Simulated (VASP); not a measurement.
A run of VASP 6.6.1 is set up as follows.

Contents of INCAR:

```
  ALGO = Fast
  EDIFF = 1E-7
  ENCUT = 520
  ISIF = 2
  ISMEAR = 0
  ISPIN = 2
  LASPH = True
  LCHARG = True
  LDAU = True
  LDAUJ = 0 0
  LDAUL = 2 -1
  LDAUPRINT = 1
  LDAUTYPE = 2
  LDAUU = 8 0
  LELF = True
  LMAXMIX = 4
  LORBIT = 11
  LREAL = False
  LVHAR = True
  LWAVE = False
  MAGMOM = 0.5 0 0
  NBANDS = 22
  NELM = 80
  NUPDOWN = 2
  PREC = Accurate
  SIGMA = 0.05
```

Contents of KPOINTS:

```
k-points
0
Gamma
  7 7 7
```

POSCAR

```
TaO2
1.0
    1.5280424400      0.8822157100      4.6198478000
   -1.5280424400      0.8822157100      4.6198478000
    0.0000000000     -1.7644314300      4.6198478000
Ta O
1 2
Direct
    0.0000000000      0.0000000000      0.0000000000
    0.2520000000      0.2520000000      0.2520000000
    0.7480000000      0.7480000000      0.7480000000
```

Potentials or basis: VASP PAW LDA potentials, release 64 (Ta_pv, O).

Run with:

```bash
$ cat potpaw_LDA.64/Ta_pv/POTCAR potpaw_LDA.64/O/POTCAR > POTCAR
$ mpirun -np 1 vasp_std > vasp.out
```

Question: Predict the largest force.

Answer: 0.526 eV/Å.

Question: What does it give for the pressure?

Answer: 16.3 GPa.

Eigenvalues of the final occupation matrices:
| site | spin | trace | eigenvalues |
| --- | --- | --- | --- |
| site 1 d | 1 | 1.66 | 0.11 0.20 0.20 0.58 0.58 |
| site 1 d | 2 | 0.58 | 0.06 0.06 0.06 0.19 0.19 |

Caveat: the moment is held away from its start; the total moment is fixed, so each spin has its own Fermi level. The state reached can hang on the start; a lower one may exist.

Timing: the LDA+U single point behind this (3 atoms in its input) took 2.1 min on one MPI rank of Intel Xeon Platinum 8488C (Sapphire Rapids). The host was shared with other jobs.
